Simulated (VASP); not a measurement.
# HfMg3 (Pm-3m) in VASP: notebook

The runs below take HfMg3 through relaxation of cell and atoms, with LDA.

All numbers are computed with VASP 6.6.1; they aren't measurements. Logs are shortened: lines on timing, memory, paths and dates and some standing lists are left out, and cuts for length are marked.

## Step 1: The cell of the first run

Symmetry: Pm-3m, No. 221, cubic system. Conventional cell: a = 4.840 Å, b = 4.840 Å, c = 4.840 Å, α = 90.00°, β = 90.00°, γ = 90.00°. Hf (site symmetry m-3m) has 6 Mg at 2.42 Å within 3.2 Å. Mg (site symmetry 4/mmm) has 2 Hf at 2.42 Å within 3.2 Å.

## Step 2: Relaxation of cell and atoms, LDA, target pressure 20 GPa, at which the enthalpy is minimised

INCAR reads:

```
PREC = Accurate
ENCUT = 600
EDIFF = 1E-7
ISMEAR = -1
SIGMA = 0.1
LREAL = F
LASPH = T
NELM = 120
ALGO = Normal
ISIF = 3
LWAVE = F
LCHARG = F
GGA = CA
IBRION = 2
NSW = 80
EDIFFG = -0.03
PSTRESS = 200.0
GGA_COMPAT = F
NELMIN = 4
```

KPOINTS reads:

```
Automatic mesh
0
Gamma
  4 4 4
```

POSCAR reads:

```
HfMg3
1.0
    4.8400000000      0.0000000000      0.0000000000
    0.0000000000      4.8400000000      0.0000000000
    0.0000000000      0.0000000000      4.8400000000
Hf Mg
1 3
Direct
    0.0000000000      0.0000000000      0.0000000000
    0.5000000000      0.0000000000      0.0000000000
    0.0000000000      0.0000000000      0.5000000000
    0.0000000000      0.5000000000      0.0000000000
```

Potentials or basis: VASP PAW LDA potentials, release 64 (Hf_pv, Mg).

On the command line:

```sh
$ cat potpaw_LDA.64/Hf_pv/POTCAR potpaw_LDA.64/Mg/POTCAR > POTCAR
$ mpirun -np 1 vasp_std > vasp.out
```

OUTCAR:

```text
PREC = Accurate
   ENCUT = 600
   EDIFF = 1E-7
   ISMEAR = -1
   LREAL = F
   LASPH = T
   NELM = 120
   ISIF = 3
   GGA = CA
   IBRION = 2
   NSW = 80
   EDIFFG = -0.03
   PSTRESS = 200.0
   NELMIN = 4

 ion  position               nearest neighbor table
   1  0.000  0.000  0.000-   2 2.42   3 2.42   4 2.42   3 2.42   4 2.42   2 2.42
   2  0.500  0.000  0.000-   1 2.42   1 2.42   4 3.42   3 3.42   4 3.42   3 3.42   3 3.42   4 3.42
                             3 3.42   4 3.42
   3  0.000  0.000  0.500-   1 2.42   1 2.42   4 3.42   2 3.42   2 3.42   4 3.42   4 3.42   4 3.42
                             2 3.42   2 3.42
   4  0.000  0.500  0.000-   1 2.42   1 2.42   3 3.42   3 3.42   2 3.42   2 3.42   3 3.42   3 3.42
                             2 3.42   2 3.42

  LATTYP: Found a simple cubic cell.
 ALAT       =     4.8400000000

  Lattice vectors:

 A1 = (   4.8400000000,   0.0000000000,   0.0000000000)
 A2 = (   0.0000000000,   4.8400000000,   0.0000000000)
 A3 = (   0.0000000000,   0.0000000000,   4.8400000000)

Analysis of symmetry for initial positions (statically):
=====================================================================
 Subroutine PRICEL returns:
 Original cell was already a primitive cell.

 Routine SETGRP: Setting up the symmetry group for a
 simple cubic supercell.

 Subroutine GETGRP returns: Found 48 space group operations
 (whereof 48 operations were pure point group operations)
 out of a pool of 48 trial point group operations.

The static configuration has the point symmetry O_h .

Analysis of symmetry for dynamics (positions and initial velocities):
=====================================================================
 Subroutine PRICEL returns:
 Original cell was already a primitive cell.

 Routine SETGRP: Setting up the symmetry group for a
 simple cubic supercell.

 Subroutine GETGRP returns: Found 48 space group operations
 (whereof 48 operations were pure point group operations)
 out of a pool of 48 trial point group operations.

The dynamic configuration has the point symmetry O_h .

 Subroutine INISYM returns: Found 48 space group operations
 (whereof 48 operations are pure point group operations),
 and found     1 'primitive' translations

----------------------------------------------------------------------------------------

                                     Primitive cell

  volume of cell :     113.3799

  direct lattice vectors                    reciprocal lattice vectors
     4.840000000  0.000000000  0.000000000     0.206611570  0.000000000  0.000000000
     0.000000000  4.840000000  0.000000000     0.000000000  0.206611570  0.000000000
     0.000000000  0.000000000  4.840000000     0.000000000  0.000000000  0.206611570

  length of vectors
     4.840000000  4.840000000  4.840000000     0.206611570  0.206611570  0.206611570

  position of ions in fractional coordinates (direct lattice)
     0.000000000  0.000000000  0.000000000
     0.500000000  0.000000000  0.000000000
     0.000000000  0.000000000  0.500000000
     0.000000000  0.500000000  0.000000000

  ion indices of the primitive-cell ions
   primitive index   ion index
                 1           1
                 2           2
                 3           3
                 4           4

----------------------------------------------------------------------------------------

 KPOINTS: Automatic mesh

Automatic generation of k-mesh.
 Grid dimensions read from file:
 generate k-points for:    4    4    4

 Generating k-lattice:

  Cartesian coordinates                     Fractional coordinates (reciprocal lattice)
     0.051652893  0.000000000  0.000000000     0.250000000  0.000000000  0.000000000
     0.000000000  0.051652893  0.000000000     0.000000000  0.250000000  0.000000000
     0.000000000  0.000000000  0.051652893     0.000000000  0.000000000  0.250000000

  Length of vectors
     0.051652893  0.051652893  0.051652893

  Shift w.r.t. Gamma in fractional coordinates (k-lattice)
     0.000000000  0.000000000  0.000000000

 Subroutine IBZKPT returns following result:
 ===========================================

 Found     10 irreducible k-points:

 Following reciprocal coordinates:
            Coordinates               Weight
  0.000000  0.000000  0.000000      1.000000
  0.250000  0.000000  0.000000      6.000000
  0.500000  0.000000  0.000000      3.000000
  0.250000  0.250000  0.000000     12.000000
  0.500000  0.250000  0.000000     12.000000
  0.500000  0.500000  0.000000      3.000000
  0.250000  0.250000  0.250000      8.000000
  0.500000  0.250000  0.250000     12.000000
  0.500000  0.500000  0.250000      6.000000
  0.500000  0.500000  0.500000      1.000000
   k-points           NKPTS =     10   k-points in BZ     NKDIM =     10   number of bands    NBANDS=     12
   number of dos      NEDOS =    301   number of ions     NIONS =      4
   total plane-waves  NPLWV =  64000
   dimension x,y,z NGX =    40 NGY =   40 NGZ =   40
   dimension x,y,z NGXF=    80 NGYF=   80 NGZF=   80
   ions per type =               1   3
   NGX,Y,Z   is equivalent  to a cutoff of  13.74, 13.74, 13.74 a.u.
   NGXF,Y,Z  is equivalent  to a cutoff of  27.48, 27.48, 27.48 a.u.
 SYSTEM =  unknown system
   PREC   = accura    normal or accurate (medium, high low for compatibility)
   ISTART =      0    job   : 0-new  1-cont  2-samecut
   ICHARG =      2    charge: 1-file 2-atom 10-const
   ISPIN  =      1    spin polarized calculation?
   LNONCOLLINEAR =      F non collinear calculations
   LSORBIT =      F    spin-orbit coupling
   LASPH  =      T    aspherical Exc in radial PAW
   ENCUT  =  600.0 eV  44.10 Ry    6.64 a.u.   9.67  9.67  9.67*2*pi/ulx,y,z
   NELM   =    120;   NELMIN=  4; NELMDL= -5     # of ELM steps
   EDIFF  = 0.1E-06   stopping-criterion for ELM
   LREAL  =      F    real-space projection
   EDIFFG = -.3E-01   stopping-criterion for IOM
   NSW    =     80    number of steps for IOM
   IBRION =      2    ionic relax: 0-MD 1-quasi-New 2-CG
   NFREE  =      1    steps in history (QN), initial steepest desc. (CG)
   ISIF   =      3    stress and relaxation
   ISYM   =      2    0-nonsym 1-usesym 2-fastsym
   POTIM  = 0.5000    time-step for ionic-motion
   TEBEG  =    0.0;   TEEND  =   0.0 temperature during run
   PSTRESS=  200.0 pullay stress
   NELECT =      16.0000    total number of electrons
   NUPDOWN=      -1.0000    fix difference up-down
   EMIN   =  10.00;   EMAX   =-10.00  energy-range for DOS
   EFERMI =   0.00;   METHOD = LEGACY
   ISMEAR =    -1;   SIGMA  =   0.10  broadening in eV -4-tet -1-fermi 0-gaus
   EFERMI_NEDOS =   21; number of points for ismear=-14 and -15
   IALGO  =     38    algorithm
   IMIX   =      4    mixing-type and parameters
     AMIX     =   0.40;   BMIX     =  1.00
     AMIX_MAG =   1.60;   BMIX_MAG =  1.00
  volume/ion in A,a.u.               =      28.34       191.28
  Fermi-wavevector in a.u.,A,eV,Ry     =   0.852320  1.610652  9.883949  0.726450
  Thomas-Fermi vector in A             =   1.968590
   LORBIT       =      0    0 simple, 1 ext, 2 COOP (PROOUT), +10 PAW based schemes
   GGA     = CA    functional components
   LHFCALC =     F    Hartree Fock is set to
   AEXX    =    0.0000 exact exchange contribution
   IVDW    =     0    specifies the selected vdW correction
   LEPSILON=     F    determine dielectric tensor
   LRPA    =     F    only Hartree local field effects (RPA)
 conjugate gradient relaxation of ions
 non-spin polarized calculation
  energy-cutoff  :      600.00
  volume of cell :      113.38
 maximum number of plane-waves:      3840
 NGX is ok and might be reduce to    40
   NGX = 19   NGY = 19   NGZ = 19

--------------------------------------- Ionic step        1  -------------------------------------------

 number of electron      16.0000003 magnetization

 Free energy of the ion-electron system (eV)
  ---------------------------------------------------
  ext. energy  EPLUGINS =         0.00000000
  ---------------------------------------------------
  free energy    TOTEN  =        -7.06011702 eV

  energy without entropy =       -6.86776238  energy(sigma->0) =       -6.96393970

------------------------ aborting loop because EDIFF is reached ----------------------------------------

  FORCE on cell =-STRESS in cart. coord.  units (eV):
  Direction    XX          YY          ZZ          XY          YZ          ZX
  --------------------------------------------------------------------------------------
  -------------------------------------------------------------------------------------
  Total       11.8868405     11.8868405     11.8868405     -0.0000000      0.0000000     -0.0000000
  in kB      167.9735617    167.9735617    167.9735617     -0.0000000      0.0000000     -0.0000000
  external PRESSURE =     -32.0264383 kB  Pullay stress =     200.0000000 kB

 VOLUME and BASIS-vectors are now :
 -----------------------------------------------------------------------------
  energy-cutoff  :      600.00
  volume of cell :      113.38
      direct lattice vectors                 reciprocal lattice vectors
     4.840000000  0.000000000  0.000000000     0.206611570  0.000000000  0.000000000
     0.000000000  4.840000000  0.000000000     0.000000000  0.206611570  0.000000000
     0.000000000  0.000000000  4.840000000     0.000000000  0.000000000  0.206611570
[... 50 lines left out ...]
  FREE ENERGIE OF THE ION-ELECTRON SYSTEM (eV)
  ---------------------------------------------------
  free  energy   TOTEN  =        -5.9697019886 eV

  energy  without entropy=       -5.7796546725  energy(sigma->0) =       -5.87467833

  enthalpy is  TOTEN    =         7.0543620169 eV   P V=       13.0240640055

--------------------------------------- Ionic step        3  -------------------------------------------

 number of electron      15.9999998 magnetization

 Free energy of the ion-electron system (eV)
  ---------------------------------------------------
  ext. energy  EPLUGINS =         0.00000000
  ---------------------------------------------------
  free energy    TOTEN  =        -6.39839577 eV

  energy without entropy =       -6.20727316  energy(sigma->0) =       -6.30283446

 E-fermi :   0.9912     XC(G=0):  -8.3321

 val. band max:        0.9469575192   @ k =   0.5000   0.2500   0.0000
 cond. band min:       1.0159884796   @ k =   0.5000   0.5000   0.2500
 fundamental gap:      0.0690309605
 Fermi energy:         0.9912037927

 k-point     1 :       0.0000    0.0000    0.0000
  band No.  band energies     occupation
      1     -28.9546      2.00000
      2     -28.9546      2.00000
      3     -28.9546      2.00000
      4      -4.5480      2.00000
      5      -0.3143      2.00000
      6      -0.3143      2.00000
      7       1.6000      0.00453
      8       1.6000      0.00453
      9       1.6000      0.00453
     10       2.4134      0.00000
     11       2.4134      0.00000
     12       2.4134      0.00000

 k-point     2 :       0.2500    0.0000    0.0000
  band No.  band energies     occupation
      1     -28.9691      2.00000
      2     -28.9548      2.00000
      3     -28.9548      2.00000
      4      -4.1551      2.00000
      5      -0.6232      2.00000
      6      -0.1884      1.99998
      7       1.1381      0.37425
      8       1.1381      0.37425
      9       1.4222      0.02652
     10       1.6401      0.00304
     11       3.0140      0.00000
     12       3.0140      0.00000
[... 140 lines left out ...]
 POSITION                                       TOTAL-FORCE (eV/Angst)
 -----------------------------------------------------------------------------------
      0.00000      0.00000      0.00000         0.000000     -0.000000      0.000000
      2.37818      0.00000     -0.00000        -0.000000      0.000000      0.000000
     -0.00000      0.00000      2.37818        -0.000000      0.000000      0.000000
     -0.00000      2.37818      0.00000        -0.000000      0.000000      0.000000
 -----------------------------------------------------------------------------------
    total drift:                               -0.000000     -0.000000     -0.000000

  FREE ENERGIE OF THE ION-ELECTRON SYSTEM (eV)
  ---------------------------------------------------
  free  energy   TOTEN  =        -6.3983957689 eV

  energy  without entropy=       -6.2072731583  energy(sigma->0) =       -6.30283446

  enthalpy is  TOTEN    =         7.0336241798 eV   P V=       13.4320199488

 reached required accuracy - stopping structural energy minimisation
```

It took 28 s on 1 thread of Intel Xeon (Emerald Rapids), shared host; peak memory 0.21 GiB.

What came out:

- Free energy: -6.3984 eV
- Relaxed volume: 26.90 Å³/atom
- Relaxed cell: a = 4.756 Å, b = 4.756 Å, c = 4.756 Å, α = 90.00°, β = 90.00°, γ = 90.00°
- Space group after relaxing (to 0.1 Å): Pm-3m (No. 221)
- Energy change on relaxing (the run minimises the enthalpy): +165.4 meV/atom
- Ionic steps: 3
- Pressure after relaxing: 20.0 GPa
- Band gap on the k mesh: zero (bands 8 and 9 overlap by 0.96 eV)

Step by step:
```tsv
step	energy change (eV)	largest force (eV/Å)	pressure (GPa)	volume (Å³)
1	0.0000	0.0000	16.80	113.38
2	1.0904	0.0000	22.08	104.33
3	0.6617	0.0000	20.00	107.60
```

Final structure:
```
CELL_PARAMETERS angstrom
4.75635 0.00000 0.00000
0.00000 4.75635 0.00000
0.00000 0.00000 4.75635
ATOMIC_POSITIONS crystal
Hf 0.00000 0.00000 0.00000
Mg 0.50000 0.00000 0.00000
Mg 0.00000 0.00000 0.50000
Mg 0.00000 0.50000 0.00000
```

Caveat: the cell is relaxed towards a set pressure, so the run minimises the enthalpy, not the energy; spin-orbit coupling is left out, which moves the levels of the heavy elements.

## Step 3: Relaxation of cell and atoms, LDA, target pressure 5 GPa, at which the enthalpy is minimised

INCAR reads:

```
SYSTEM = HfMg3
  PREC = Accurate
  ENCUT = 600
  EDIFF = 1E-7
  ISMEAR = -1
  SIGMA = 0.1
  LREAL = .False.
  LASPH = .True.
  NELM = 120
  ALGO = Normal
  ISIF = 3
  LWAVE = .False.
  LCHARG = .False.
  IBRION = 2
  NSW = 80
  EDIFFG = -0.03
  PSTRESS = 50.0
  GGA_COMPAT = .False.
  NELMIN = 4
```

KPOINTS reads:

```
Automatic mesh
0
Gamma
  4 4 4
  0 0 0
```

POSCAR is that of step 2.

Potentials or basis: VASP PAW LDA potentials, release 64 (Hf_pv, Mg).

On the command line:

```sh
$ cat potpaw_LDA.64/Hf_pv/POTCAR potpaw_LDA.64/Mg/POTCAR > POTCAR
$ mpirun -np 1 vasp_std > vasp.out
```

It took 64 s on 1 thread of Intel Xeon (Emerald Rapids), shared host; peak memory 0.21 GiB.

It converged, with:

| Quantity | Value |
| --- | --- |
| Free energy | -9.3380 eV |
| Relaxed volume | 37.47 Å³/atom |
| Relaxed cell | a = 5.312 Å, b = 5.312 Å, c = 5.312 Å, α = 90.00°, β = 90.00°, γ = 90.00° |
| Space group after relaxing (to 0.1 Å) | Pm-3m (No. 221) |
| Energy change on relaxing (the run minimises the enthalpy) | -569.5 meV/atom |
| Ionic steps | 3 |
| Pressure after relaxing | 5.0 GPa |
| Band gap on the k mesh | zero (bands 8 and 9 overlap by 1.49 eV) |

The path:
```
step  energy change (eV)  largest force (eV/Å)  pressure (GPa)  volume (Å³)
   1              0.0000                0.0000           16.80       113.38
   2             -2.3179                0.0000            4.77       151.19
   3             -2.2779                0.0000            5.03       149.88
```

Final structure:
```yaml
crystal:
  lattice:
    - [5.31192, 0.00000, 0.00000]
    - [0.00000, 5.31192, 0.00000]
    - [0.00000, 0.00000, 5.31192]
  atoms:
    - { symbol: Hf, position: [0.00000, 0.00000, 0.00000] }
    - { symbol: Mg, position: [0.50000, 0.00000, 0.00000] }
    - { symbol: Mg, position: [0.00000, 0.00000, 0.50000] }
    - { symbol: Mg, position: [0.00000, 0.50000, 0.00000] }
```

Levels at points of the mesh, in eV from the Fermi level:
```
           k point  band 5  band 6  band 7  band 8  band 9  band 10  band 11  band 12
(0.00, 0.00, 0.00)   -1.38   -1.38    0.73    0.73    0.73     0.81     0.81     0.81
(0.50, 0.00, 0.00)   -2.25   -1.22   -0.03    0.13    0.13     0.78     1.47     1.47
(0.50, 0.50, 0.00)   -1.68   -1.68   -0.98   -0.38    0.23     0.23     0.35     2.26
(0.50, 0.50, 0.50)   -1.08   -1.08   -1.08   -0.77   -0.77    -0.77     0.38     0.38
```

Caveat: the cell is relaxed towards a set pressure, so the run minimises the enthalpy, not the energy; the volume moved by over 15 % at a fixed basis, so the end points are rough; the highest band is partly filled, so the run has too few bands; spin-orbit coupling is left out, which moves the levels of the heavy elements.

The gap in the log of VASP goes by the Fermi energy; the results here count the filled bands.